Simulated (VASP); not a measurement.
All values below come from PBE GGA with D3 dispersion (Becke-Johnson damping), VASP's PBE PAW potentials (set 64) (plane waves; VASP).

Input for VASP

### INCAR
```
! general
SYSTEM  = WSe2 bilayer
PREC    = Accurate
ENCUT   = 400
LREAL   = .FALSE.
LASPH   = .TRUE.

! electronic loop
EDIFF   = 1E-6
NELM    = 100
ALGO    = Normal
LMAXMIX = 6

! smearing
ISMEAR  = 0
SIGMA   = 0.05

! functional
GGA     = PE
IVDW    = 12

! ions
IBRION  = 2
NSW     = 30
ISIF    = 2
EDIFFG  = -0.02

! output
LWAVE   = .FALSE.
LCHARG  = .FALSE.
```

POSCAR:
```
WSe2 bilayer
1
    3.1555552637     0.0000000000     0.0000000000
   -1.5777776319     2.7327906996     0.0000000000
    0.0000000000     0.0000000000    25.7132342065
W Se
2 4
Direct
  0.6666670000   0.3333330000   0.3746684031
  0.3333330000   0.6666670000   0.6253315969
  0.3333330000   0.6666670000   0.4402194821
  0.3333330000   0.6666670000   0.3091149725
  0.6666670000   0.3333330000   0.6908850275
  0.6666670000   0.3333330000   0.5597805179
```

**KPOINTS**
```
Automatic mesh
0
Gamma
12 12 1
0 0 0
```

POTCAR, in this order: W_sv Se (PBE.64 set). Program: vasp_std.

Output of the run:

OSZICAR:
```
...
DAV:   4    -0.426822742652E+02   -0.42984E-06   -0.62551E-06  1280   0.120E-02
   9 F= -.45284719E+02 E0= -.45284719E+02  d E =-.298182E-03
       N       E                     dE             d eps       ncg     rms          rms(c)
DAV:   1    -0.426835627048E+02   -0.12889E-02   -0.68795E-02  1178   0.210E+00    0.127E-01
DAV:   2    -0.426840583477E+02   -0.49564E-03   -0.59806E-03  1388   0.439E-01    0.467E-02
DAV:   3    -0.426840341932E+02    0.24155E-04   -0.20442E-04  1362   0.102E-01    0.302E-02
DAV:   4    -0.426840359482E+02   -0.17550E-05   -0.25375E-05  1397   0.242E-02    0.154E-02
DAV:   5    -0.426840359172E+02    0.31021E-07   -0.27026E-06  1075   0.116E-02
  10 F= -.45284696E+02 E0= -.45284696E+02  d E =-.275212E-03
       N       E                     dE             d eps       ncg     rms          rms(c)
DAV:   1    -0.426829244634E+02    0.11115E-02   -0.22815E-02  1178   0.121E+00    0.735E-02
DAV:   2    -0.426830900703E+02   -0.16561E-03   -0.19918E-03  1381   0.253E-01    0.276E-02
DAV:   3    -0.426830839220E+02    0.61483E-05   -0.68974E-05  1341   0.592E-02    0.177E-02
DAV:   4    -0.426830854132E+02   -0.14912E-05   -0.87644E-06  1294   0.139E-02    0.890E-03
DAV:   5    -0.426830860982E+02   -0.68493E-06   -0.92782E-07   914   0.721E-03
  11 F= -.45284771E+02 E0= -.45284771E+02  d E =-.350415E-03
       N       E                     dE             d eps       ncg     rms          rms(c)
DAV:   1    -0.426834667419E+02   -0.38133E-03   -0.54922E-03  1245   0.877E-01    0.238E-02
DAV:   2    -0.426835383136E+02   -0.71572E-04   -0.83177E-04  1192   0.180E-01    0.124E-02
DAV:   3    -0.426835365147E+02    0.17989E-05   -0.19875E-05  1263   0.350E-02    0.689E-03
DAV:   4    -0.426835364337E+02    0.80960E-07   -0.40362E-06  1228   0.110E-02
  12 F= -.45284825E+02 E0= -.45284825E+02  d E =-.538132E-04
       N       E                     dE             d eps       ncg     rms          rms(c)
DAV:   1    -0.426842343094E+02   -0.69779E-03   -0.49262E-02  1238   0.263E+00    0.715E-02
DAV:   2    -0.426848770050E+02   -0.64270E-03   -0.74309E-03  1178   0.540E-01    0.371E-02
DAV:   3    -0.426848625631E+02    0.14442E-04   -0.17229E-04  1270   0.104E-01    0.208E-02
DAV:   4    -0.426848625423E+02    0.20811E-07   -0.36289E-05  1477   0.328E-02    0.948E-03
DAV:   5    -0.426848634019E+02   -0.85965E-06   -0.10803E-05  1294   0.189E-02    0.575E-03
DAV:   6    -0.426848629144E+02    0.48759E-06   -0.33719E-06  1122   0.135E-02
  13 F= -.45284963E+02 E0= -.45284963E+02  d E =-.191851E-03
       N       E                     dE             d eps       ncg     rms          rms(c)
DAV:   1    -0.426848952095E+02   -0.31808E-04   -0.19638E-01  1238   0.525E+00    0.143E-01
DAV:   2    -0.426874619733E+02   -0.25668E-02   -0.29802E-02  1178   0.108E+00    0.725E-02
DAV:   3    -0.426874055862E+02    0.56387E-04   -0.72319E-04  1256   0.211E-01    0.400E-02
DAV:   4    -0.426874053823E+02    0.20383E-06   -0.14196E-04  1477   0.642E-02    0.191E-02
DAV:   5    -0.426874084813E+02   -0.30990E-05   -0.39669E-05  1294   0.360E-02    0.116E-02
DAV:   6    -0.426874069403E+02    0.15410E-05   -0.13028E-05  1330   0.263E-02    0.307E-03
DAV:   7    -0.426874070070E+02   -0.66686E-07   -0.16410E-06   879   0.793E-03
  14 F= -.45285135E+02 E0= -.45285135E+02  d E =-.364112E-03
       N       E                     dE             d eps       ncg     rms          rms(c)
DAV:   1    -0.426819957428E+02    0.54112E-02   -0.78618E-01  1238   0.105E+01    0.284E-01
DAV:   2    -0.426922875825E+02   -0.10292E-01   -0.11923E-01  1178   0.216E+00    0.143E-01
DAV:   3    -0.426920607297E+02    0.22685E-03   -0.28658E-03  1249   0.421E-01    0.795E-02
DAV:   4    -0.426920598429E+02    0.88685E-06   -0.56302E-04  1477   0.127E-01    0.387E-02
DAV:   5    -0.426920713341E+02   -0.11491E-04   -0.15547E-04  1446   0.711E-02    0.232E-02
DAV:   6    -0.426920654396E+02    0.58945E-05   -0.54359E-05  1489   0.537E-02    0.610E-03
DAV:   7    -0.426920656564E+02   -0.21679E-06   -0.70938E-06  1166   0.152E-02
  15 F= -.45285070E+02 E0= -.45285070E+02  d E =-.299228E-03
       N       E                     dE             d eps       ncg     rms          rms(c)
DAV:   1    -0.426859861439E+02    0.60793E-02   -0.26784E-01  1238   0.613E+00    0.169E-01
DAV:   2    -0.426894793999E+02   -0.34933E-02   -0.40329E-02  1178   0.126E+00    0.841E-02
DAV:   3    -0.426894101796E+02    0.69220E-04   -0.91679E-04  1256   0.240E-01    0.464E-02
DAV:   4    -0.426894129578E+02   -0.27782E-05   -0.18996E-04  1477   0.747E-02    0.206E-02
DAV:   5    -0.426894165633E+02   -0.36056E-05   -0.55351E-05  1423   0.430E-02    0.131E-02
DAV:   6    -0.426894161488E+02    0.41458E-06   -0.17225E-05  1316   0.301E-02    0.369E-03
DAV:   7    -0.426894161915E+02   -0.42781E-07   -0.21379E-06  1018   0.868E-03
  16 F= -.45285175E+02 E0= -.45285175E+02  d E =-.403643E-03
       N       E                     dE             d eps       ncg     rms          rms(c)
DAV:   1    -0.426899776436E+02   -0.56149E-03   -0.31213E-02  1214   0.203E+00    0.581E-02
DAV:   2    -0.426903705166E+02   -0.39287E-03   -0.45583E-03  1185   0.422E-01    0.281E-02
DAV:   3    -0.426903617603E+02    0.87563E-05   -0.10887E-04  1227   0.816E-02    0.152E-02
DAV:   4    -0.426903623094E+02   -0.54904E-06   -0.21292E-05  1469   0.242E-02    0.712E-03
DAV:   5    -0.426903631231E+02   -0.81379E-06   -0.51117E-06  1289   0.131E-02
  17 F= -.45285311E+02 E0= -.45285311E+02  d E =-.136238E-03
       N       E                     dE             d eps       ncg     rms          rms(c)
DAV:   1    -0.426896359984E+02    0.72631E-03   -0.28070E-01  1222   0.610E+00    0.173E-01
DAV:   2    -0.426931550933E+02   -0.35191E-02   -0.40957E-02  1185   0.127E+00    0.855E-02
DAV:   3    -0.426930753724E+02    0.79721E-04   -0.10173E-03  1221   0.248E-01    0.458E-02
DAV:   4    -0.426930776189E+02   -0.22465E-05   -0.19330E-04  1485   0.731E-02    0.218E-02
DAV:   5    -0.426930826269E+02   -0.50080E-05   -0.47635E-05  1332   0.397E-02    0.142E-02
DAV:   6    -0.426930815490E+02    0.10779E-05   -0.17347E-05  1323   0.303E-02    0.382E-03
DAV:   7    -0.426930816960E+02   -0.14701E-06   -0.22863E-06  1032   0.914E-03
  18 F= -.45285605E+02 E0= -.45285605E+02  d E =-.430438E-03
       N       E                     dE             d eps       ncg     rms          rms(c)
DAV:   1    -0.426841475000E+02    0.89340E-02   -0.11251E+00  1222   0.122E+01    0.349E-01
DAV:   2    -0.426982865880E+02   -0.14139E-01   -0.16440E-01  1185   0.253E+00    0.171E-01
DAV:   3    -0.426979569348E+02    0.32965E-03   -0.40976E-03  1221   0.498E-01    0.914E-02
DAV:   4    -0.426979638555E+02   -0.69207E-05   -0.78786E-04  1471   0.147E-01    0.431E-02
DAV:   5    -0.426979820603E+02   -0.18205E-04   -0.19361E-04  1451   0.802E-02    0.284E-02
DAV:   6    -0.426979764217E+02    0.56386E-05   -0.68363E-05  1466   0.604E-02    0.785E-03
DAV:   7    -0.426979769960E+02   -0.57424E-06   -0.93578E-06  1263   0.171E-02
  19 F= -.45285685E+02 E0= -.45285685E+02  d E =-.510261E-03
       N       E                     dE             d eps       ncg     rms          rms(c)
DAV:   1    -0.426945060214E+02    0.34704E-02   -0.14618E-01  1222   0.440E+00    0.125E-01
DAV:   2    -0.426963318283E+02   -0.18258E-02   -0.21217E-02  1185   0.911E-01    0.598E-02
DAV:   3    -0.426962915885E+02    0.40240E-04   -0.50497E-04  1227   0.177E-01    0.322E-02
DAV:   4    -0.426962928080E+02   -0.12195E-05   -0.99594E-05  1477   0.522E-02    0.155E-02
DAV:   5    -0.426962944057E+02   -0.15977E-05   -0.24387E-05  1329   0.286E-02    0.101E-02
DAV:   6    -0.426962938694E+02    0.53622E-06   -0.91424E-06  1260   0.220E-02
  20 F= -.45285733E+02 E0= -.45285733E+02  d E =-.558592E-03
```

OUTCAR:
```
------------------------ aborting loop because EDIFF is reached ----------------------------------------
 Edisp (eV)   -2.58944
  FORCE on cell =-STRESS in cart. coord.  units (eV):
  Direction    XX          YY          ZZ          XY          YZ          ZX
  --------------------------------------------------------------------------------------
  Total       7.44011     7.44011    -0.02990    -0.00000     0.00000     0.00000
  in kB      53.75897    53.75895    -0.21604    -0.00000     0.00000     0.00000
  external pressure =       35.77 kB  Pullay stress =        0.00 kB
  volume of cell :      221.74
      direct lattice vectors                 reciprocal lattice vectors
     3.155555264  0.000000000  0.000000000     0.316901438  0.182963152  0.000000000
    -1.577777632  2.732790700  0.000000000     0.000000000  0.365926304  0.000000000
     0.000000000  0.000000000 25.713234207     0.000000000  0.000000000  0.038890479
 POSITION                                       TOTAL-FORCE (eV/Angst)
 -----------------------------------------------------------------------------------
      1.57778      0.91093      9.60224         0.000000     -0.000000      0.019944
     -0.00000      1.82186     16.11100        -0.000000      0.000000     -0.019944
     -0.00000      1.82186     11.33974         0.000000     -0.000000     -0.004026
     -0.00000      1.82186      7.86579        -0.000000      0.000000     -0.014395
      1.57778      0.91093     17.84745         0.000000     -0.000000      0.014395
      1.57778      0.91093     14.37350         0.000000      0.000000      0.004026
 -----------------------------------------------------------------------------------
    total drift:                                0.000000      0.000000      0.000000
  FREE ENERGIE OF THE ION-ELECTRON SYSTEM (eV)
  ---------------------------------------------------
  free  energy   TOTEN  =       -45.2857334033 eV

  energy  without entropy=      -45.2857334033  energy(sigma->0) =      -45.28573340

 reached required accuracy - stopping structural energy minimisation
```
(Selected blocks of OUTCAR.)

File CONTCAR:
```
WSe2 bilayer
   1.00000000000000
     3.1555552637000002    0.0000000000000000    0.0000000000000000
    -1.5777776319000001    2.7327906996000002    0.0000000000000000
     0.0000000000000000    0.0000000000000000   25.7132342065000010
  W               Se
     2     4
Direct
     0.6666669999999968    0.3333330000000032    0.3734355521217717
     0.3333330000000032    0.6666669999999968    0.6265644478782281
     0.3333330000000032    0.6666669999999968    0.4410078418710309
     0.3333330000000032    0.6666669999999968    0.3059041669599487
     0.6666669999999968    0.3333330000000032    0.6940958330400514
     0.6666669999999968    0.3333330000000032    0.5589921581289692
```

The cell holds a wide vacuum, so values per volume refer to the whole cell.

The cell is a sheet with vacuum, built from a generated structure.
